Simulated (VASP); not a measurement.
# Cd2TeS (P4/mmm) in VASP: notebook, part 2 of 2

VASP 6.6.1.

## (4) Single point, r2SCAN

POSCAR reads:

```
Cd2TeS
1.0
    4.1137293873      0.0000000000      0.0000000000
    0.0000000000      4.1137293873      0.0000000000
    0.0000000000      0.0000000000      5.7695416818
S Cd Te
1 2 1
Direct
    0.0000000000      0.0000000000      0.0000000000
    0.0000000000      0.0000000000      0.5000000000
    0.5000000000      0.5000000000      0.0000000000
    0.5000000000      0.5000000000      0.5000000000
```

INCAR.step1 reads:

```
SYSTEM = Cd2TeS
PREC = Accurate
ENCUT = 520
ISMEAR = -1
SIGMA = 0.02
LREAL = .FALSE.
LASPH = .TRUE.
NELM = 60
NBANDS = 26
GGA = PE
ALGO = Normal
EDIFF = 1E-4
LWAVE = .TRUE.
LCHARG = .FALSE.
```

INCAR.step2 reads:

```
SYSTEM = Cd2TeS
PREC = Accurate
ENCUT = 520
EDIFF = 1E-7
ISMEAR = -1
SIGMA = 0.02
LREAL = .FALSE.
LASPH = .TRUE.
NELM = 60
ALGO = Normal
ISIF = 2
LWAVE = .FALSE.
LCHARG = .TRUE.
METAGGA = R2SCAN
LMIXTAU = .TRUE.
LELF = .TRUE.
LVHAR = .TRUE.
NBANDS = 26
ISTART = 1
```

KPOINTS reads:

```
Automatic mesh
0
G
  4 4 4
  0 0 0
```

Potentials or basis: VASP PAW PBE potentials, release 64 (S, Cd, Te).

Run with:

```console
$ cat potpaw_PBE.64/S/POTCAR potpaw_PBE.64/Cd/POTCAR potpaw_PBE.64/Te/POTCAR > POTCAR
$ cp INCAR.step1 INCAR
$ mpirun -np 1 vasp_std > vasp.out
$ cp INCAR.step2 INCAR
$ mpirun -np 1 vasp_std > vasp.out
```

OUTCAR:

```text
SYSTEM = Cd2TeS
   PREC = Accurate
   ENCUT = 520
   EDIFF = 1E-7
   ISMEAR = -1
   LREAL = .FALSE.
   LASPH = .TRUE.
   NELM = 60
   ISIF = 2
   METAGGA = R2SCAN
   ISTART = 1

 ion  position               nearest neighbor table
   1  0.000  0.000  0.000-   2 2.88   2 2.88   3 2.91   3 2.91   3 2.91   3 2.91
   2  0.000  0.000  0.500-   1 2.88   1 2.88   4 2.91   4 2.91   4 2.91   4 2.91
   3  0.500  0.500  0.000-   4 2.88   4 2.88   1 2.91   1 2.91   1 2.91   1 2.91
   4  0.500  0.500  0.500-   3 2.88   3 2.88   2 2.91   2 2.91   2 2.91   2 2.91

  LATTYP: Found a simple tetragonal cell.
 ALAT       =     4.1137293873
 C/A-ratio  =     1.4025088037

  Lattice vectors:

 A1 = (   4.1137293873,   0.0000000000,   0.0000000000)
 A2 = (   0.0000000000,   4.1137293873,   0.0000000000)
 A3 = (   0.0000000000,   0.0000000000,   5.7695416818)

Analysis of symmetry for initial positions (statically):
=====================================================================
 Subroutine PRICEL returns:
 Original cell was already a primitive cell.

 Routine SETGRP: Setting up the symmetry group for a
 simple tetragonal supercell.

 Subroutine GETGRP returns: Found 16 space group operations
 (whereof 16 operations were pure point group operations)
 out of a pool of 16 trial point group operations.

The static configuration has the point symmetry D_4h.

Analysis of symmetry for dynamics (positions and initial velocities):
=====================================================================
 Subroutine PRICEL returns:
 Original cell was already a primitive cell.

 Routine SETGRP: Setting up the symmetry group for a
 simple tetragonal supercell.

 Subroutine GETGRP returns: Found 16 space group operations
 (whereof 16 operations were pure point group operations)
 out of a pool of 16 trial point group operations.

The dynamic configuration has the point symmetry D_4h.

 Subroutine INISYM returns: Found 16 space group operations
 (whereof 16 operations are pure point group operations),
 and found     1 'primitive' translations

----------------------------------------------------------------------------------------

                                     Primitive cell

  volume of cell :      97.6366

  direct lattice vectors                    reciprocal lattice vectors
     4.113729387  0.000000000  0.000000000     0.243088426  0.000000000  0.000000000
     0.000000000  4.113729387  0.000000000     0.000000000  0.243088426  0.000000000
     0.000000000  0.000000000  5.769541682     0.000000000  0.000000000  0.173323993

  length of vectors
     4.113729387  4.113729387  5.769541682     0.243088426  0.243088426  0.173323993

  position of ions in fractional coordinates (direct lattice)
     0.000000000  0.000000000  0.000000000
     0.000000000  0.000000000  0.500000000
     0.500000000  0.500000000  0.000000000
     0.500000000  0.500000000  0.500000000

  ion indices of the primitive-cell ions
   primitive index   ion index
                 1           1
                 2           2
                 3           3
                 4           4

----------------------------------------------------------------------------------------

 KPOINTS: Automatic mesh

Automatic generation of k-mesh.
 Grid dimensions read from file:
 generate k-points for:    4    4    4

 Generating k-lattice:

  Cartesian coordinates                     Fractional coordinates (reciprocal lattice)
     0.060772106  0.000000000  0.000000000     0.250000000  0.000000000  0.000000000
     0.000000000  0.060772106  0.000000000     0.000000000  0.250000000  0.000000000
     0.000000000  0.000000000  0.043330998     0.000000000  0.000000000  0.250000000

  Length of vectors
     0.060772106  0.060772106  0.043330998

  Shift w.r.t. Gamma in fractional coordinates (k-lattice)
     0.000000000  0.000000000  0.000000000

 Subroutine IBZKPT returns following result:
 ===========================================

 Found     18 irreducible k-points:

 Following reciprocal coordinates:
            Coordinates               Weight
  0.000000  0.000000  0.000000      1.000000
  0.250000  0.000000  0.000000      4.000000
  0.500000  0.000000  0.000000      2.000000
  0.250000  0.250000  0.000000      4.000000
  0.500000  0.250000  0.000000      4.000000
  0.500000  0.500000  0.000000      1.000000
[... 10 lines left out ...]
  0.500000  0.250000  0.500000      4.000000
  0.500000  0.500000  0.500000      1.000000
   k-points           NKPTS =     18   k-points in BZ     NKDIM =     18   number of bands    NBANDS=     26
   number of dos      NEDOS =    301   number of ions     NIONS =      4
   total plane-waves  NPLWV =  49152
   dimension x,y,z NGX =    32 NGY =   32 NGZ =   48
   dimension x,y,z NGXF=    64 NGYF=   64 NGZF=   96
   ions per type =               1   2   1
   NGX,Y,Z   is equivalent  to a cutoff of  12.93, 12.93, 13.83 a.u.
   NGXF,Y,Z  is equivalent  to a cutoff of  25.86, 25.86, 27.66 a.u.
 SYSTEM =  Cd2TeS
   PREC   = accura    normal or accurate (medium, high low for compatibility)
   ISTART =      1    job   : 0-new  1-cont  2-samecut
   ICHARG =      0    charge: 1-file 2-atom 10-const
   ISPIN  =      1    spin polarized calculation?
   LNONCOLLINEAR =      F non collinear calculations
   LSORBIT =      F    spin-orbit coupling
   LASPH  =      T    aspherical Exc in radial PAW
   ENCUT  =  520.0 eV  38.22 Ry    6.18 a.u.   7.65  7.65 10.73*2*pi/ulx,y,z
   NELM   =     60;   NELMIN=  2; NELMDL=  0     # of ELM steps
   EDIFF  = 0.1E-06   stopping-criterion for ELM
   LREAL  =      F    real-space projection
   EDIFFG = 0.1E-05   stopping-criterion for IOM
   NSW    =      0    number of steps for IOM
   IBRION =     -1    ionic relax: 0-MD 1-quasi-New 2-CG
   NFREE  =      0    steps in history (QN), initial steepest desc. (CG)
   ISIF   =      2    stress and relaxation
   ISYM   =      2    0-nonsym 1-usesym 2-fastsym
   POTIM  = 0.5000    time-step for ionic-motion
   TEBEG  =    0.0;   TEEND  =   0.0 temperature during run
   PSTRESS=    0.0 pullay stress
   NELECT =      36.0000    total number of electrons
   NUPDOWN=      -1.0000    fix difference up-down
   EMIN   =  10.00;   EMAX   =-10.00  energy-range for DOS
   EFERMI =   0.00;   METHOD = LEGACY
   ISMEAR =    -1;   SIGMA  =   0.02  broadening in eV -4-tet -1-fermi 0-gaus
   EFERMI_NEDOS =   21; number of points for ismear=-14 and -15
   IALGO  =     38    algorithm
   IMIX   =      4    mixing-type and parameters
     AMIX     =   0.40;   BMIX     =  1.00
     AMIX_MAG =   1.60;   BMIX_MAG =  1.00
  volume/ion in A,a.u.               =      24.41       164.72
  Fermi-wavevector in a.u.,A,eV,Ry     =   1.173919  2.218385 18.749991  1.378085
  Thomas-Fermi vector in A             =   2.310324
   LORBIT       =      0    0 simple, 1 ext, 2 COOP (PROOUT), +10 PAW based schemes
   METAGGA = R2SCAN    functional components
   LHFCALC =     F    Hartree Fock is set to
   AEXX    =    0.0000 exact exchange contribution
   IVDW    =     0    specifies the selected vdW correction
   LEPSILON=     F    determine dielectric tensor
   LRPA    =     F    only Hartree local field effects (RPA)
 non-spin polarized calculation
  energy-cutoff  :      520.00
  volume of cell :       97.64
 maximum number of plane-waves:      2648
 NGX is ok and might be reduce to    32
   NGX = 15   NGY = 15   NGZ = 21

 number of electron      35.9999986 magnetization

 Free energy of the ion-electron system (eV)
  ---------------------------------------------------
  ext. energy  EPLUGINS =         0.00000000
  ---------------------------------------------------
  free energy    TOTEN  =       -75.39115838 eV

  energy without entropy =      -75.38942916  energy(sigma->0) =      -75.39029377

 E-fermi :   3.5656     XC(G=0): -10.5241

 val. band max:        3.5388199363   @ k =   0.5000   0.0000   0.2500
 cond. band min:       3.6447523426   @ k =   0.5000   0.0000   0.5000
 fundamental gap:      0.1059324063
 Fermi energy:         3.5655715326

 k-point     1 :       0.0000    0.0000    0.0000
  band No.  band energies     occupation
      1      -9.3048      2.00000
      2      -8.4399      2.00000
      3      -5.3404      2.00000
      4      -5.3109      2.00000
      5      -5.1216      2.00000
      6      -5.1216      2.00000
[... 511 lines left out ...]
     25      11.8204      0.00000
     26      11.8204      0.00000

------------------------ aborting loop because EDIFF is reached ----------------------------------------

  FORCE on cell =-STRESS in cart. coord.  units (eV):
  Direction    XX          YY          ZZ          XY          YZ          ZX
  --------------------------------------------------------------------------------------
  -------------------------------------------------------------------------------------
  Total        0.2697865      0.2697865      0.0788339      0.0000000      0.0000000      0.0000000
  in kB        4.4270867      4.4270867      1.2936317      0.0000000      0.0000000      0.0000000
  external PRESSURE =       3.3826017 kB  Pullay stress =       0.0000000 kB

 VOLUME and BASIS-vectors are now :
 -----------------------------------------------------------------------------
  energy-cutoff  :      520.00
  volume of cell :       97.64
      direct lattice vectors                 reciprocal lattice vectors
     4.113729387  0.000000000  0.000000000     0.243088426  0.000000000  0.000000000
     0.000000000  4.113729387  0.000000000     0.000000000  0.243088426  0.000000000
     0.000000000  0.000000000  5.769541682     0.000000000  0.000000000  0.173323993

 POSITION                                       TOTAL-FORCE (eV/Angst)
 -----------------------------------------------------------------------------------
      0.00000      0.00000      0.00000         0.000000      0.000000      0.000000
      0.00000      0.00000      2.88477         0.000000      0.000000      0.000000
      2.05686      2.05686      0.00000         0.000000      0.000000      0.000000
      2.05686      2.05686      2.88477         0.000000      0.000000      0.000000
 -----------------------------------------------------------------------------------
    total drift:                                0.000000     -0.000000     -0.000000

  FREE ENERGIE OF THE ION-ELECTRON SYSTEM (eV)
  ---------------------------------------------------
  free  energy   TOTEN  =       -75.3911583840 eV

  energy  without entropy=      -75.3894291599  energy(sigma->0) =      -75.39029377
```

It used 260 s of CPU time on 1 thread of AMD EPYC 7R13 Processor (Zen 3), on a shared host.

What came out:

```yaml
Free_energy: -75.3912 eV
Pressure: 0.3 GPa
Band_gap_on_the_k_mesh: zero (band 18 reaches 3.64 eV, above the bottom of band 19 at 2.58 eV)
```

Caveat: the k points lie up to 0.38 Å⁻¹ apart; the PAW data sets were made with another functional, which shifts forces and pressure a little; spin-orbit coupling is left out, which moves the levels of the heavy elements.
